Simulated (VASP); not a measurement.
C (space group R-3m): computed properties

The numbers are results of PBEsol GGA, VASP's PBE PAW potentials (set 64) (plane waves; VASP), not measurements.

| Property | Result |
|---|---|
| space group | R-3m (166) |
| cell | a = 2.462 Å, b = 2.462 Å, c = 23.022 Å, α = 90.00°, β = 90.00°, γ = 120.00° |
| volume per atom | 10.07 Å³/atom |
| band gap (over mesh and band path) | 0.07 eV |
| smallest direct gap (over mesh and band path) | 0.15 eV |
| band-edge character | indirect, H0-L at 0.09 to H2 |
| density | 1.98 g/cm³ |

```cif
data_C12
_chemical_formula_sum 'C12'
_space_group_name_H-M_alt 'R-3m :H'
_space_group_IT_number 166
_space_group_name_Hall '-R 3 2"'
_cell_length_a 2.46159
_cell_length_b 2.46159
_cell_length_c 23.02244
_cell_angle_alpha 90.000
_cell_angle_beta 90.000
_cell_angle_gamma 120.000
loop_
_atom_site_label
_atom_site_type_symbol
_atom_site_symmetry_multiplicity
_atom_site_Wyckoff_symbol
_atom_site_fract_x
_atom_site_fract_y
_atom_site_fract_z
_atom_site_occupancy
C1 C 6 c 0.00000 0.00000 0.08742 1
C2 C 6 c 0.00000 0.00000 0.24592 1
```
(The calculation used a cell of 4 atoms; values per cell refer to that cell.)

The structure comes from a computed database's C entry (R-3m); how it stands against other phases isn't given here. It was relaxed first, which changed the volume by -8 %. Symmetry was kept, so distortions that lower it aren't found.
